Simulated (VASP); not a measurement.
These are RPBE GGA, VASP's PBE PAW potentials (set 64) (plane waves; VASP 6.6.1) values and carry that method's errors.

Input for VASP

**INCAR**
```
ALGO=Normal
EDIFF=1E-7
ENCUT=520
GGA=RP
ISIF=2
ISMEAR=-5
LASPH=.True.
LCHARG=.True.
LEFG=.True.
LMAXMIX=6
LORBIT=11
LREAL=.False.
LWAVE=.False.
NEDOS=601
NELM=100
PREC=Accurate
SYSTEM=PtTe2
```

### KPOINTS
```
Automatic mesh
0
Gamma
10 10 6
0 0 0
```

POSCAR:
```
PtTe2
4.1013010
  0.5000000376  -0.8660253722   0.0000000000
  0.5000000376   0.8660253722   0.0000000000
  0.0000000000   0.0000000000   1.3837372990
Te Pt
2 1
Cart
  0.5000000376   0.2886757014   0.3337429874
  0.5000000376  -0.2886757014   1.0499943116
  0.0000000000   0.0000000000   0.0000000000
```

POTCAR, in this order: Te Pt (PBE.64 set). Program: vasp_std.

What will the output report for the number of irreducible k-points (NKPTS), largest plane-wave count, number of space-group operations, FFT grid (NGX, NGY, NGZ)?

The number of irreducible k-points (NKPTS) is 72. The largest plane-wave count is 2253 and the number of space-group operations is 12. The FFT grid (NGX, NGY, NGZ) is 32 × 32 × 42.

The compound is PtTe2 in the 1T layered structure. It was relaxed first, which changed the volume by +13 %.
